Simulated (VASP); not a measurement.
Level of theory: r2SCAN+rVV10, VASP's PBE PAW potentials (set 64) (plane waves; VASP).

Input for VASP

KPOINTS:
```
Automatic mesh
0
Gamma
7 7 7
0 0 0
```

### INCAR
```
ISMEAR = 0   ! Gaussian
LMIXTAU = .TRUE.
LWAVE = .FALSE.
LMAXMIX = 4   ! l cut-off of mixed one-centre charges
SYSTEM = SnSe
IBRION = 2
LREAL = .FALSE.   ! projection in real space or not
LASPH = .TRUE.
ENCUT = 400
NSW = 60
ALGO = Normal   ! blocked Davidson
SIGMA = 0.05   ! width (eV)
EDIFF = 1E-6
LCHARG = .FALSE.
BPARAM = 11.95
LUSE_VDW = .TRUE.
NELM = 100   ! most electronic steps
ISIF = 3   ! ions, shape and volume
PREC = Accurate
EDIFFG = -0.01   ! ionic stop
CPARAM = 0.0093
METAGGA = R2SCAN
```

**POSCAR**
```
SnSe
1
    0.0000000000     3.0100000000     3.0100000000
    3.0100000000     0.0000000000     3.0100000000
    3.0100000000     3.0100000000     0.0000000000
Sn Se
1 1
Direct
  0.0000000000   0.0000000000   0.0000000000
  0.5000000000   0.5000000000   0.5000000000
```

POTCAR, in this order: Sn_d Se (PBE.64 set). Program: vasp_std.

What VASP printed:

**OSZICAR**
```
       N       E                     dE             d eps       ncg     rms          rms(c)
DAV:   1     0.839180116660E+02    0.83918E+02   -0.92252E+03   566   0.148E+03
DAV:   2    -0.325472440262E+02   -0.11647E+03   -0.11373E+03   602   0.342E+02
DAV:   3    -0.426024370625E+02   -0.10055E+02   -0.10026E+02   716   0.975E+01
DAV:   4    -0.428293867250E+02   -0.22695E+00   -0.22689E+00   644   0.167E+01
DAV:   5    -0.428371742845E+02   -0.77876E-02   -0.77875E-02   814   0.285E+00    0.360E+00
DAV:   6    -0.393095532148E+02    0.35276E+01   -0.13245E+00   668   0.181E+01    0.254E+00
DAV:   7    -0.392241100850E+02    0.85443E-01   -0.53072E-01   578   0.854E+00    0.964E-01
DAV:   8    -0.393260538285E+02   -0.10194E+00   -0.46585E-01   560   0.617E+00    0.536E-01
DAV:   9    -0.393483262681E+02   -0.22272E-01   -0.20696E-02   590   0.132E+00    0.420E-01
DAV:  10    -0.393691793791E+02   -0.20853E-01   -0.30499E-02   584   0.146E+00    0.953E-02
DAV:  11    -0.393711089021E+02   -0.19295E-02   -0.16637E-02   560   0.135E+00    0.786E-02
DAV:  12    -0.393743588891E+02   -0.32500E-02   -0.38711E-03   560   0.618E-01    0.440E-02
DAV:  13    -0.393727378874E+02    0.16210E-02   -0.14283E-03   578   0.460E-01    0.427E-02
DAV:  14    -0.393744080696E+02   -0.16702E-02   -0.96777E-04   560   0.332E-01    0.118E-02
DAV:  15    -0.393745628288E+02   -0.15476E-03   -0.17148E-04   620   0.156E-01    0.315E-03
DAV:  16    -0.393745511732E+02    0.11656E-04   -0.11406E-05   584   0.471E-02    0.255E-03
DAV:  17    -0.393745596169E+02   -0.84437E-05   -0.13976E-06   484   0.169E-02    0.258E-03
DAV:  18    -0.393745567436E+02    0.28733E-05   -0.36327E-07   334   0.675E-03    0.151E-03
DAV:  19    -0.393745606843E+02   -0.39407E-05   -0.10428E-06   316   0.133E-02    0.285E-04
DAV:  20    -0.393745598138E+02    0.87051E-06   -0.83366E-08   286   0.358E-03
   1 F= -.39374560E+02 E0= -.39374560E+02  d E =-.393746E+02
       N       E                     dE             d eps       ncg     rms          rms(c)
DAV:   1    -0.394528350432E+02   -0.78274E-01   -0.17779E+00   686   0.219E+01    0.160E+00
DAV:   2    -0.393898734114E+02    0.62962E-01   -0.11789E-01   680   0.572E+00    0.691E-01
DAV:   3    -0.393761263889E+02    0.13747E-01   -0.41727E-02   718   0.352E+00    0.129E-01
DAV:   4    -0.393766156791E+02   -0.48929E-03   -0.35947E-03   560   0.660E-01    0.822E-02
DAV:   5    -0.393765691881E+02    0.46491E-04   -0.10494E-03   560   0.379E-01    0.377E-02
DAV:   6    -0.393763376729E+02    0.23152E-03   -0.15209E-03   560   0.380E-01    0.305E-02
DAV:   7    -0.393767429342E+02   -0.40526E-03   -0.27666E-04   560   0.164E-01    0.116E-02
DAV:   8    -0.393767466452E+02   -0.37110E-05   -0.81539E-06   614   0.299E-02    0.800E-03
DAV:   9    -0.393767449398E+02    0.17054E-05   -0.42866E-05   560   0.710E-02    0.358E-03
DAV:  10    -0.393767631277E+02   -0.18188E-04   -0.52409E-06   560   0.266E-02    0.133E-03
DAV:  11    -0.393767619771E+02    0.11506E-05   -0.29732E-07   280   0.471E-03    0.115E-03
DAV:  12    -0.393767625883E+02   -0.61128E-06   -0.24565E-07   280   0.501E-03
   2 F= -.39376763E+02 E0= -.39376763E+02  d E =-.220277E-02
       N       E                     dE             d eps       ncg     rms          rms(c)
DAV:   1    -0.393819525822E+02   -0.51906E-02   -0.11785E-01   686   0.583E+00    0.403E-01
DAV:   2    -0.393779328216E+02    0.40198E-02   -0.74720E-03   680   0.142E+00    0.175E-01
DAV:   3    -0.393770330128E+02    0.89981E-03   -0.27550E-03   734   0.900E-01    0.310E-02
DAV:   4    -0.393770478168E+02   -0.14804E-04   -0.23761E-04   560   0.168E-01    0.199E-02
DAV:   5    -0.393770524480E+02   -0.46312E-05   -0.62186E-05   560   0.920E-02    0.968E-03
DAV:   6    -0.393770214993E+02    0.30949E-04   -0.92125E-05   560   0.924E-02    0.774E-03
DAV:   7    -0.393770552581E+02   -0.33759E-04   -0.19826E-05   560   0.441E-02    0.273E-03
DAV:   8    -0.393770533384E+02    0.19197E-05   -0.46834E-07   298   0.772E-03    0.179E-03
DAV:   9    -0.393770579825E+02   -0.46441E-05   -0.21622E-06   440   0.156E-02    0.471E-04
DAV:  10    -0.393770568300E+02    0.11526E-05   -0.20391E-07   280   0.582E-03    0.361E-04
DAV:  11    -0.393770568051E+02    0.24863E-07   -0.20909E-08   280   0.184E-03
   3 F= -.39377057E+02 E0= -.39377057E+02  d E =-.249699E-02
```

File OUTCAR:
```
------------------------ aborting loop because EDIFF is reached ----------------------------------------
  FORCE on cell =-STRESS in cart. coord.  units (eV):
  Direction    XX          YY          ZZ          XY          YZ          ZX
  --------------------------------------------------------------------------------------
  Total        0.0001846      0.0001846      0.0001846     -0.0000000      0.0000000      0.0000000
  in kB        0.0055109      0.0055109      0.0055109     -0.0000000      0.0000000      0.0000000
  external PRESSURE =       0.0055109 kB  Pullay stress =       0.0000000 kB
  volume of cell :       53.66
      direct lattice vectors                 reciprocal lattice vectors
    -0.000000000  2.993600088  2.993600088    -0.167022977  0.167022977  0.167022977
     2.993600088  0.000000000  2.993600088     0.167022977 -0.167022977  0.167022977
     2.993600088  2.993600088 -0.000000000     0.167022977  0.167022977 -0.167022977
 POSITION                                       TOTAL-FORCE (eV/Angst)
 -----------------------------------------------------------------------------------
      0.00000      0.00000      0.00000         0.000000     -0.000000     -0.000000
      2.99360      2.99360      2.99360        -0.000000      0.000000      0.000000
 -----------------------------------------------------------------------------------
    total drift:                               -0.000000      0.000000      0.000000
  FREE ENERGIE OF THE ION-ELECTRON SYSTEM (eV)
  ---------------------------------------------------
  free  energy   TOTEN  =       -39.3770568051 eV

  energy  without entropy=      -39.3770568051  energy(sigma->0) =      -39.37705681

 reached required accuracy - stopping structural energy minimisation
```
(Selected blocks of OUTCAR.)

CONTCAR:
```
SnSe
   1.00000000000000
    -0.0000000000000000    2.9936000877447047    2.9936000877447047
     2.9936000877447047    0.0000000000000000    2.9936000877447047
     2.9936000877447047    2.9936000877447047   -0.0000000000000000
  Sn              Se
     1     1
Direct
     0.0000000000000000    0.0000000000000000    0.0000000000000000
     0.5000000000000000    0.5000000000000000    0.5000000000000000
```

### OUTCAR
```
 val. band max:        5.6522446604   @ k =   0.4286   0.0000   0.0000

 cond. band min:       6.5203868886   @ k =  -0.2857   0.1429   0.0000


 Fermi energy:         5.9105401218

 k-point     1 :       0.0000    0.0000    0.0000
  band No.  band energies     occupation
      1     -16.6338      2.00000
      2     -16.6338      2.00000
      3     -16.6299      2.00000
      4     -16.6298      2.00000
      5     -16.6298      2.00000
      6      -8.9648      2.00000
      7       0.6843      2.00000
      8       3.1919      2.00000
      9       3.1919      2.00000
     10       3.1919      2.00000
     11      10.2975      0.00000
     12      10.2976      0.00000
     13      10.2976      0.00000
     14      11.8643      0.00000

 k-point     2 :       0.1429    0.0000    0.0000
  band No.  band energies     occupation
      1     -16.6353      2.00000
      2     -16.6352      2.00000
      3     -16.6293      2.00000
      4     -16.6276      2.00000
      5     -16.6275      2.00000
      6      -8.8118      2.00000
      7      -0.2243      2.00000
      8       3.2223      2.00000
      9       3.2223      2.00000
     10       3.9378      2.00000
     11       9.1997      0.00000
     12       9.3178      0.00000
     13       9.3179      0.00000
     14      11.8609      0.00000

 k-point     3 :       0.2857    0.0000    0.0000
  band No.  band energies     occupation
      1     -16.6393      2.00000
      2     -16.6392      2.00000
      3     -16.6282      2.00000
      4     -16.6217      2.00000
      5     -16.6216      2.00000
      6      -8.4156      2.00000
      7      -1.6504      2.00000
      8       3.3204      2.00000
      9       3.3204      2.00000
     10       4.9362      2.00000
     11       7.7165      0.00000
     12       7.9506      0.00000
     13       7.9507      0.00000
     14      12.4103      0.00000

 k-point     4 :       0.4286    0.0000    0.0000
  band No.  band energies     occupation
...
```

Unless said otherwise, spin-orbit coupling is left out, though it shifts the bands of the heavy elements here. The band edges printed are only the extremes on the 7×7×7 mesh, which misses the L point and the true band extrema, so the gap between them is too wide.

The structure comes from a measured SnSe entry (Fm-3m) of the Crystallography Open Database, whose conditions weren't checked. This run relaxes it. Symmetry was kept, so distortions that lower it aren't found.
